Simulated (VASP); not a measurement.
# TaTc (Fm-3m) in VASP: notebook

Runs on TaTc. Level: PBEsol. Tasks: single point.

Program: VASP 6.6.1. These are calculated values, not measurements. Logs are shortened: lines on timing, memory, paths and dates and some standing lists are left out, and cuts for length are marked.

### 1 The cell of the first run

The structure is cubic, space group Fm-3m (No. 225). Conventional cell: a = 5.185 Å, b = 5.185 Å, c = 5.185 Å, α = 90.00°, β = 90.00°, γ = 90.00°. Ta (site symmetry m-3m) has 6 Tc at 2.59 Å within 3.4 Å. Within 3.4 Å of Tc (site symmetry m-3m) lie 6 Ta at 2.59 Å.

### 2 Single point, PBEsol

Contents of INCAR:

```
SYSTEM = TaTc
PREC = Accurate
ENCUT = 520
EDIFF = 1E-6
ISMEAR = 1
SIGMA = 0.1
LREAL = .False.
LASPH = .True.
NELM = 80
ALGO = Normal
ISIF = 2
LWAVE = .False.
LCHARG = .True.
GGA = PS
LELF = .True.
LVHAR = .True.
NBANDS = 19
```

Contents of KPOINTS:

```
Automatic mesh
0
Gamma
  14 14 14
  0 0 0
```

Contents of POSCAR:

```
TaTc
1.0
    0.0000000000      2.5926230945      2.5926230945
    2.5926230945      0.0000000000      2.5926230945
    2.5926230945      2.5926230945      0.0000000000
Ta Tc
1 1
Direct
    0.0000000000      0.0000000000      0.0000000000
    0.5000000000      0.5000000000      0.5000000000
```

Potentials or basis: VASP PAW PBE potentials, release 64 (Ta_pv, Tc_pv).

Command:

```console
cat potpaw_PBE.64/Ta_pv/POTCAR potpaw_PBE.64/Tc_pv/POTCAR > POTCAR
mpirun -np 1 vasp_std > vasp.out
```

OUTCAR:

```text
SYSTEM = TaTc
   PREC = Accurate
   ENCUT = 520
   EDIFF = 1E-6
   ISMEAR = 1
   LREAL = .False.
   LASPH = .True.
   NELM = 80
   ISIF = 2
   GGA = PS

 ion  position               nearest neighbor table
   1  0.000  0.000  0.000-   2 2.59   2 2.59   2 2.59   2 2.59   2 2.59   2 2.59
   2  0.500  0.500  0.500-   1 2.59   1 2.59   1 2.59   1 2.59   1 2.59   1 2.59

  LATTYP: Found a face centered cubic cell.
 ALAT       =     5.1852461890

  Lattice vectors:

 A1 = (   0.0000000000,   2.5926230945,   2.5926230945)
 A2 = (   2.5926230945,   0.0000000000,   2.5926230945)
 A3 = (   2.5926230945,   2.5926230945,   0.0000000000)

Analysis of symmetry for initial positions (statically):
=====================================================================
 Subroutine PRICEL returns:
 Original cell was already a primitive cell.

 Routine SETGRP: Setting up the symmetry group for a
 face centered cubic supercell.

 Subroutine GETGRP returns: Found 48 space group operations
 (whereof 48 operations were pure point group operations)
 out of a pool of 48 trial point group operations.

The static configuration has the point symmetry O_h .

Analysis of symmetry for dynamics (positions and initial velocities):
=====================================================================
 Subroutine PRICEL returns:
 Original cell was already a primitive cell.

 Routine SETGRP: Setting up the symmetry group for a
 face centered cubic supercell.

 Subroutine GETGRP returns: Found 48 space group operations
 (whereof 48 operations were pure point group operations)
 out of a pool of 48 trial point group operations.

The dynamic configuration has the point symmetry O_h .

 Subroutine INISYM returns: Found 48 space group operations
 (whereof 48 operations are pure point group operations),
 and found     1 'primitive' translations

----------------------------------------------------------------------------------------

                                     Primitive cell

  volume of cell :      34.8536

  direct lattice vectors                    reciprocal lattice vectors
     0.000000000  2.592623094  2.592623094    -0.192854874  0.192854874  0.192854874
     2.592623094  0.000000000  2.592623094     0.192854874 -0.192854874  0.192854874
     2.592623094  2.592623094  0.000000000     0.192854874  0.192854874 -0.192854874

  length of vectors
     3.666522742  3.666522742  3.666522742     0.334034440  0.334034440  0.334034440

  position of ions in fractional coordinates (direct lattice)
     0.000000000  0.000000000  0.000000000
     0.500000000  0.500000000  0.500000000

  ion indices of the primitive-cell ions
   primitive index   ion index
                 1           1
                 2           2

----------------------------------------------------------------------------------------

 KPOINTS: Automatic mesh

Automatic generation of k-mesh.
 Grid dimensions read from file:
 generate k-points for:   14   14   14

 Generating k-lattice:

  Cartesian coordinates                     Fractional coordinates (reciprocal lattice)
    -0.013775348  0.013775348  0.013775348     0.071428571  0.000000000  0.000000000
     0.013775348 -0.013775348  0.013775348     0.000000000  0.071428571  0.000000000
     0.013775348  0.013775348 -0.013775348     0.000000000  0.000000000  0.071428571

  Length of vectors
     0.023859603  0.023859603  0.023859603

  Shift w.r.t. Gamma in fractional coordinates (k-lattice)
     0.000000000  0.000000000  0.000000000

 Subroutine IBZKPT returns following result:
 ===========================================

 Found    104 irreducible k-points:

 Following reciprocal coordinates:
            Coordinates               Weight
  0.000000  0.000000  0.000000      1.000000
  0.071429  0.000000  0.000000      8.000000
  0.142857  0.000000  0.000000      8.000000
  0.214286  0.000000  0.000000      8.000000
  0.285714  0.000000  0.000000      8.000000
  0.357143  0.000000  0.000000      8.000000
[... 16 lines left out ...]
  0.214286  0.142857  0.000000     24.000000
  0.285714  0.142857  0.000000     24.000000
 [... further k-points ...]
   k-points           NKPTS =    104   k-points in BZ     NKDIM =    104   number of bands    NBANDS=     19
   number of dos      NEDOS =    301   number of ions     NIONS =      2
   total plane-waves  NPLWV =  21952
   dimension x,y,z NGX =    28 NGY =   28 NGZ =   28
   dimension x,y,z NGXF=    56 NGYF=   56 NGZF=   56
   ions per type =               1   1
   NGX,Y,Z   is equivalent  to a cutoff of  12.70, 12.70, 12.70 a.u.
   NGXF,Y,Z  is equivalent  to a cutoff of  25.39, 25.39, 25.39 a.u.
 SYSTEM =  TaTc
   PREC   = accura    normal or accurate (medium, high low for compatibility)
   ISTART =      0    job   : 0-new  1-cont  2-samecut
   ICHARG =      2    charge: 1-file 2-atom 10-const
   ISPIN  =      1    spin polarized calculation?
   LNONCOLLINEAR =      F non collinear calculations
   LSORBIT =      F    spin-orbit coupling
   LASPH  =      T    aspherical Exc in radial PAW
   ENCUT  =  520.0 eV  38.22 Ry    6.18 a.u.   6.82  6.82  6.82*2*pi/ulx,y,z
   NELM   =     80;   NELMIN=  2; NELMDL= -5     # of ELM steps
   EDIFF  = 0.1E-05   stopping-criterion for ELM
   LREAL  =      F    real-space projection
   EDIFFG = 0.1E-04   stopping-criterion for IOM
   NSW    =      0    number of steps for IOM
   IBRION =     -1    ionic relax: 0-MD 1-quasi-New 2-CG
   NFREE  =      0    steps in history (QN), initial steepest desc. (CG)
   ISIF   =      2    stress and relaxation
   ISYM   =      2    0-nonsym 1-usesym 2-fastsym
   POTIM  = 0.5000    time-step for ionic-motion
   TEBEG  =    0.0;   TEEND  =   0.0 temperature during run
   PSTRESS=    0.0 pullay stress
   NELECT =      24.0000    total number of electrons
   NUPDOWN=      -1.0000    fix difference up-down
   EMIN   =  10.00;   EMAX   =-10.00  energy-range for DOS
   EFERMI =   0.00;   METHOD = LEGACY
   ISMEAR =     1;   SIGMA  =   0.10  broadening in eV -4-tet -1-fermi 0-gaus
   EFERMI_NEDOS =   21; number of points for ismear=-14 and -15
   IALGO  =     38    algorithm
   IMIX   =      4    mixing-type and parameters
     AMIX     =   0.40;   BMIX     =  1.00
     AMIX_MAG =   1.60;   BMIX_MAG =  1.00
  volume/ion in A,a.u.               =      17.43       117.60
  Fermi-wavevector in a.u.,A,eV,Ry     =   1.445648  2.731878 28.434786  2.089898
  Thomas-Fermi vector in A             =   2.563806
   LORBIT       =      0    0 simple, 1 ext, 2 COOP (PROOUT), +10 PAW based schemes
   GGA     = PS    functional components
   LHFCALC =     F    Hartree Fock is set to
   AEXX    =    0.0000 exact exchange contribution
   IVDW    =     0    specifies the selected vdW correction
   LEPSILON=     F    determine dielectric tensor
   LRPA    =     F    only Hartree local field effects (RPA)
 non-spin polarized calculation
 Methfessel and Paxton  Order N= 1 SIGMA  =   0.10
  energy-cutoff  :      520.00
  volume of cell :       34.85
 maximum number of plane-waves:       960
   NGX = 13   NGY = 13   NGZ = 13

 number of electron      24.0000001 magnetization

 Free energy of the ion-electron system (eV)
  ---------------------------------------------------
  ext. energy  EPLUGINS =         0.00000000
  ---------------------------------------------------
  free energy    TOTEN  =       -22.31260407 eV

  energy without entropy =      -22.31409938  energy(sigma->0) =      -22.31310251

 E-fermi :   7.9089     XC(G=0): -12.7323

 val. band max:        7.8876997657   @ k =  -0.3571   0.4286   0.0714
 cond. band min:       7.9182417752   @ k =  -0.2857   0.4286   0.1429
 fundamental gap:      0.0305420095
 Fermi energy:         7.9088821735

 k-point     1 :       0.0000    0.0000    0.0000
  band No.  band energies     occupation
      1     -30.4421      2.00000
      2     -30.4421      2.00000
      3     -30.4421      2.00000
      4     -26.4006      2.00000
      5     -26.4005      2.00000
      6     -26.4005      2.00000
[... 11 lines left out ...]
     18      15.7370      0.00000
     19      20.5948      0.00000

 k-point     2 :       0.0714    0.0000    0.0000
  band No.  band energies     occupation
      1     -30.4421      2.00000
      2     -30.4401      2.00000
      3     -30.4401      2.00000
      4     -26.4108      2.00000
      5     -26.4064      2.00000
      6     -26.4064      2.00000
[... 11 lines left out ...]
     18      15.9716      0.00000
     19      20.0686      0.00000

 k-point     3 :       0.1429    0.0000    0.0000
  band No.  band energies     occupation
      1     -30.4424      2.00000
      2     -30.4347      2.00000
      3     -30.4347      2.00000
      4     -26.4396      2.00000
      5     -26.4228      2.00000
      6     -26.4228      2.00000
[... 11 lines left out ...]
     18      16.6243      0.00000
     19      18.7046      0.00000

 k-point     4 :       0.2143    0.0000    0.0000
  band No.  band energies     occupation
      1     -30.4428      2.00000
      2     -30.4269      2.00000
      3     -30.4269      2.00000
      4     -26.4808      2.00000
      5     -26.4465      2.00000
      6     -26.4465      2.00000
[... 11 lines left out ...]
     18      16.7795      0.00000
     19      17.7547      0.00000

 k-point     5 :       0.2857    0.0000    0.0000
  band No.  band energies     occupation
      1     -30.4432      2.00000
      2     -30.4181      2.00000
      3     -30.4181      2.00000
      4     -26.5262      2.00000
      5     -26.4728      2.00000
      6     -26.4728      2.00000
[... 11 lines left out ...]
     18      14.9429      0.00000
     19      18.9224      0.00000
[... 334 lines left out ...]
      2     -30.4371      2.00000
      3     -30.4320      2.00000
      4     -26.4340      2.00000
      5     -26.4227      2.00000
      6     -26.4006      2.00000
[... 11 lines left out ...]
     18      16.3456      0.00000
     19      20.0368      0.00000

 k-point    22 :       0.1429    0.1429    0.0000
  band No.  band energies     occupation
      1     -30.4539      2.00000
      2     -30.4539      2.00000
      3     -30.4127      2.00000
      4     -26.4906      2.00000
      5     -26.4003      2.00000
      6     -26.4003      2.00000
[... 11 lines left out ...]
     18      16.9210      0.00000
     19      19.7273      0.00000

 k-point    23 :       0.2143    0.1429    0.0000
  band No.  band energies     occupation
      1     -30.4585      2.00000
      2     -30.4568      2.00000
      3     -30.4083      2.00000
      4     -26.5202      2.00000
      5     -26.4081      2.00000
      6     -26.4058      2.00000
[... 11 lines left out ...]
     18      17.6152      0.00000
     19      18.6291      0.00000

 k-point    24 :       0.2857    0.1429    0.0000
  band No.  band energies     occupation
      1     -30.4608      2.00000
      2     -30.4543      2.00000
      3     -30.4104      2.00000
      4     -26.5419      2.00000
      5     -26.4299      2.00000
      6     -26.4217      2.00000
[... 11 lines left out ...]
     18      16.7470      0.00000
     19      18.7652      0.00000

 [... further k-points ...]

------------------------ aborting loop because EDIFF is reached ----------------------------------------

  FORCE on cell =-STRESS in cart. coord.  units (eV):
  Direction    XX          YY          ZZ          XY          YZ          ZX
  --------------------------------------------------------------------------------------
  -------------------------------------------------------------------------------------
  Total        0.0233329      0.0233329      0.0233329     -0.0000000      0.0000000     -0.0000000
  in kB        1.0725853      1.0725853      1.0725853     -0.0000000      0.0000000     -0.0000000
  external PRESSURE =       1.0725853 kB  Pullay stress =       0.0000000 kB

 VOLUME and BASIS-vectors are now :
 -----------------------------------------------------------------------------
  energy-cutoff  :      520.00
  volume of cell :       34.85
      direct lattice vectors                 reciprocal lattice vectors
     0.000000000  2.592623094  2.592623094    -0.192854874  0.192854874  0.192854874
     2.592623094  0.000000000  2.592623094     0.192854874 -0.192854874  0.192854874
     2.592623094  2.592623094  0.000000000     0.192854874  0.192854874 -0.192854874

 POSITION                                       TOTAL-FORCE (eV/Angst)
 -----------------------------------------------------------------------------------
      0.00000      0.00000      0.00000        -0.000000      0.000000     -0.000000
      2.59262      2.59262      2.59262         0.000000     -0.000000      0.000000
 -----------------------------------------------------------------------------------
    total drift:                                0.000000      0.000000      0.000000

  FREE ENERGIE OF THE ION-ELECTRON SYSTEM (eV)
  ---------------------------------------------------
  free  energy   TOTEN  =       -22.3126040687 eV

  energy  without entropy=      -22.3140993801  energy(sigma->0) =      -22.31310251
```

Wall time 25 s (1 thread of Intel Xeon 6975P-C (Granite Rapids), shared host); peak memory 0.2 GiB.

What came out:

```yaml
Free_energy: -22.3126 eV
Pressure: 0.1 GPa
Band_gap_on_the_k_mesh: zero (bands 12 and 13 overlap by 0.72 eV)
```

Caveat: the PAW data sets were made with another functional, which shifts forces and pressure a little; spin-orbit coupling is left out, which moves the levels of the heavy elements.

### 3 Single point, PBEsol

This run uses another cell than the first one, of 17.78 Å³/atom.

Contents of INCAR:

```
PREC     = Accurate       # precision mode
ENCUT    = 520            # plane-wave cutoff, eV
EDIFF    = 1E-6           # SCF threshold, eV
ISMEAR   = 1              # smearing method
SIGMA    = 0.1            # smearing width, eV
LREAL    = F              # projectors in reciprocal space
LASPH    = T              # aspherical terms in the spheres
NELM     = 80             # most SCF steps
ALGO     = Normal         # electronic algorithm
ISIF     = 2              # what is computed and relaxed
LWAVE    = F              # write WAVECAR
LCHARG   = F              # write CHGCAR
GGA      = PS             # functional
NBANDS   = 19             # bands
```

Contents of KPOINTS:

```
regular mesh
0
Gamma
  14 14 14
```

Contents of POSCAR:

```
TaTc
1.0
    0.0000000000      2.6097932843      2.6097932843
    2.6097932843      0.0000000000      2.6097932843
    2.6097932843      2.6097932843      0.0000000000
Ta Tc
1 1
Direct
    0.0000000000      0.0000000000      0.0000000000
    0.5000000000      0.5000000000      0.5000000000
```

Potentials or basis: VASP PAW PBE potentials, release 64 (Ta_pv, Tc_pv).

Command:

```console
cat potpaw_PBE.64/Ta_pv/POTCAR potpaw_PBE.64/Tc_pv/POTCAR > POTCAR
mpirun -np 1 vasp_std > vasp.out
```

It took 25 s on 1 thread of Intel Xeon 6975P-C (Granite Rapids), shared host; peak memory 0.2 GiB.

The run converged. Its results:

| Quantity | Value |
| --- | --- |
| Free energy | -22.3047 eV |
| Pressure | -3.9 GPa |
| Band gap on the k mesh | zero (bands 12 and 13 overlap by 0.69 eV) |

Levels at points of the mesh, in eV from the Fermi level:
| k point | band 8 | band 9 | band 10 | band 11 | band 12 | band 13 | band 14 | band 15 | band 16 | band 17 |
| --- | --- | --- | --- | --- | --- | --- | --- | --- | --- | --- |
| (0.00, 0.00, 0.00) | -3.97 | -3.97 | -3.58 | -3.58 | -3.58 | 4.56 | 4.56 | 4.56 | 7.29 | 7.29 |
| (0.50, 0.00, 0.00) | -3.39 | -1.39 | -1.39 | -0.25 | -0.25 | -0.09 | -0.09 | 1.89 | 2.06 | 2.06 |
| (0.50, 0.50, 0.00) | -4.10 | -3.07 | -2.17 | -0.12 | 0.24 | 0.24 | 2.75 | 2.75 | 4.74 | 5.53 |

Caveat: the PAW data sets were made with another functional, which shifts forces and pressure a little; spin-orbit coupling is left out, which moves the levels of the heavy elements.
